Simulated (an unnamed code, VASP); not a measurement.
# CoS: VASP beside the unnamed code

```xyz
4
Lattice="0.0000 3.1098 3.1098 3.1098 0.0000 3.1098 3.1098 3.1098 0.0000" Properties=species:S:1:pos:R:3 pbc="T T T"
Co    0.0000    0.0000    0.0000
Co    3.1098    3.1098    3.1098
S     1.5549    1.5549    1.5549
S     4.6647    4.6647    4.6647
```

Measurements of this composition are mostly on another form, of space group No. 194.

Alike in both runs: task single point; functional LDA; k mesh 5 × 5 × 5; occupations gaussian, width 0.05 eV; collinear spin, antiferromagnetic start; Hubbard terms Co d U = 5 eV.

|  | VASP | unnamed code |
| --- | --- | --- |
| version | VASP 6.6.1 | unnamed code |
| potentials or method | VASP PAW LDA potentials, release 64 (Co, S) | unnamed-code PAW |
| plane-wave cutoff (eV) | 520 | 420 |
| valence electrons in the cell | 30 | 46 |

```tsv
	VASP	unnamed code	unnamed code less VASP
gap on the k mesh at the Fermi level (eV)	0.22	0.17	-0.044
least direct gap on the mesh (eV)	0.55	0.48	-0.063
pressure (GPa)	-12.1	-11.1	+0.95
net moment per atom (μB)	0.00	0.00	0.000
size of the moment on the site where the two differ most (μB)	2.40	2.35	-0.045
```

Site moments also hang on the region over which each program counts them. The programs project onto different local orbitals, so the same U acts differently. The two sets of potentials don't hold the same shells in valence.

Caveats: an odd mesh through Γ misses points on the zone boundary, where band edges often lie (VASP); the magnetic or orbital state may not be the lowest (unnamed code); odd divisions of the mesh miss points on the zone boundary, where band edges often lie, so the gap on the mesh can be too wide (unnamed code); the PAW data sets come from PBE, with cores solved anew for the run's functional, which leaves a small shift of forces and pressure (unnamed code). The state reached can hang on the start; a lower one may exist.

Run times:

- unnamed code: 8.7 s of wall time on 2 threads of an Intel Xeon at 2.7 GHz, started by `dft run input.yaml --threads 2 --pin off --max-ram 5632MiB --backend cpu --events-out ev --progress --plain --runs-dir out`.

Each time is that of a single run on a host shared with other jobs, which can slow it. A run may also have computed things that aren't shown. The unnamed code was a development build. These times show the scale of the cost.
